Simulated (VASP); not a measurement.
Computed with LDA (Ceperley-Alder, Perdew-Zunger), VASP's LDA PAW potentials (set 64) (plane waves; VASP 6.6.1).

The input files of a VASP run:

File POSCAR:
```
PbI2
1
    4.4548384195    -0.0000000000    -0.0000000000
   -2.2274192097     3.8580034636     0.0000000000
   -0.0000000000    -0.0000000000    13.7432102817
Pb I
2 4
Direct
  0.6666670000   0.3333330000   0.5001026188
  0.3333330000   0.6666670000   0.0001026188
  0.6666670000   0.3333330000   0.8634220221
  0.3333330000   0.6666670000   0.3634220221
  0.0000000000   0.0000000000   0.1364753591
  1.0000000000   0.0000000000   0.6364753591
```

**INCAR**
```
SYSTEM=PbI2
PREC=Accurate; ENCUT=400; LREAL=F
LASPH=T
EDIFF=1E-6; NELM=100; ALGO=Normal
LMAXMIX=4
ISMEAR=0; SIGMA=0.05
IBRION=2; NSW=60; ISIF=3
EDIFFG=-0.02
LWAVE=F; LCHARG=F
```

File KPOINTS:
```
Automatic mesh
0
Gamma
5 5 2
0 0 0
```

POTCAR, in this order: Pb_d I (LDA.64 set). Program: vasp_std.

**Question.** Estimate the energy per atom (σ→0).

**Answer.** 
The energy per atom (σ→0) is -3.348 eV/atom.

OSZICAR:
```
...
   1 F= -.20088360E+02 E0= -.20088360E+02  d E =-.200884E+02
       N       E                     dE             d eps       ncg     rms          rms(c)
DAV:   1    -0.200891145162E+02   -0.75445E-03   -0.36995E-02   803   0.116E+00    0.118E-01
DAV:   2    -0.200887673427E+02    0.34717E-03   -0.11554E-03   898   0.356E-01    0.633E-02
DAV:   3    -0.200886215390E+02    0.14580E-03   -0.27978E-04   886   0.156E-01    0.273E-02
DAV:   4    -0.200886073205E+02    0.14218E-04   -0.65199E-05   956   0.608E-02    0.762E-03
DAV:   5    -0.200886069507E+02    0.36987E-06   -0.45889E-06   650   0.189E-02
   2 F= -.20088607E+02 E0= -.20088607E+02  d E =-.246921E-03
```

The structure comes from a computed database's PbI2 entry (P6_3mc); how it stands against other phases isn't given here. This run relaxes it. Symmetry was kept, so distortions that lower it aren't found. The start is the result of an earlier pass.
